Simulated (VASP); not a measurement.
A 62-atom supercell of BN (zinc blende) holds B vacancy with a neighbouring N vacancy in charge state +1. It is relaxed twice with PBE, and the energies are then computed with HSE06 at those fixed positions, with the total moment held at 1 and at 3 μB. Level of theory: HSE06 screened hybrid, VASP's PBE PAW potentials (set 64) (plane waves; VASP). Run with PREC = Normal, LREAL = Auto, ISYM = 0, NELECT = 247.0, EDIFF = 1E-5, 400 eV cut-off, 1×1×1 Γ-centred mesh, Gaussian smearing of 0.050 eV, potentials B N.

The cell is charged, with a uniform compensating background. The supercell is sampled at Γ alone, which is coarse: total energies, pressure and levels can be off, energies of defects by several tenths of an eV.

Problem. Which spin state lies lower, and by how much?

Solution. The state with 3 μB lies lower in these runs, by 0.06 eV. That is less than the coarse sampling can shift, so the order isn't settled. In the state with 1 μB, the spins on the B atoms next to the N vacancy point against those on the N atoms next to the B vacancy: it is a broken-symmetry state, not a pure doublet.

The cell is a supercell with a defect, built from BN (zinc blende). The cell's shape and the atoms' positions come from PBE.
